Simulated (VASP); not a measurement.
Input:

```
Na2S
1.0
    0.00000     3.27444     3.27444
    3.27444     0.00000     3.27444
    3.27444     3.27444     0.00000
Na S
2 1
Direct
  0.25000   0.25000   0.25000
  0.75000   0.75000   0.75000
  0.99237   0.99237   0.00763
```

Method: PBE GGA, VASP's PBE PAW potentials (set 64) (plane waves; VASP 6.6.1). Run with 480 eV cut-off, 6×6×6 Γ-centred mesh, Gaussian smearing of 0.050 eV, potentials Na_pv S.

Q: Give the force on each atom (eV/Å).

A: 
| atom | Fx | Fy | Fz |
|---|---|---|---|
| Na1 | 0.000 | 0.000 | -0.071 |
| Na2 | 0.000 | 0.000 | -0.071 |
| S3 | 0.000 | 0.000 | 0.141 |

Q: Give the stress tensor in GPa (positive for a compressed cell).

A: 
```
0.26  0.00  0.00
0.00  0.26  0.00
0.00  0.00  0.23
```
The pressure is its mean diagonal, 0.25 GPa.

The compound is Na2S in the antifluorite structure. This cell was strained or had an atom moved on purpose.
